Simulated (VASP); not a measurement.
HoSi$_{2}$ (space group P6/mmm): computed properties

The numbers are results of PBEsol GGA, VASP's PBE PAW potentials (set 64) (plane waves; VASP), not measurements.

```yaml
space_group: P6/mmm (191)
cell: a = 4.0473 Å, b = 4.0473 Å, c = 3.8454 Å, α = 90.00°, β = 90.00°, γ = 120.00°
volume_per_atom: 18.18 Å^3/atom
band gap (over mesh and band path): none (metal, semimetal or under 0.01 eV)
density: 6.73 g/cm³
```

Space group P6/mmm (No. 191); a = b = 4.0473 Å, c = 3.8454 Å, α = β = 90.00°, γ = 120.00°

| atom | site | symmetry | x | y | z |
|---|---|---|---|---|---|
| Si | 2d | -6m2 | 0.3333 | 0.6667 | 0.5000 |
| Ho | 1a | 6/mmm | 0.0000 | 0.0000 | 0.0000 |

The 4f electrons are frozen in the core of the lanthanide potential, so 4f levels, which can set the real gap, and their magnetism are missing.

The structure comes from a measured HoSi2 entry (P6/mmm) of the Crystallography Open Database, whose conditions weren't checked. It was relaxed first, which changed the volume by +5 % and the shape much more: a grew from 3.816 Å and c shrank from 4.107 Å. Real holmium silicide of this structure type is silicon-deficient, while this cell has every silicon site filled, so its axes shouldn't be taken for those of the real phase. Symmetry was kept, so distortions that lower it aren't found. The electron count is odd and the run is not spin-polarised, which forces a metal.
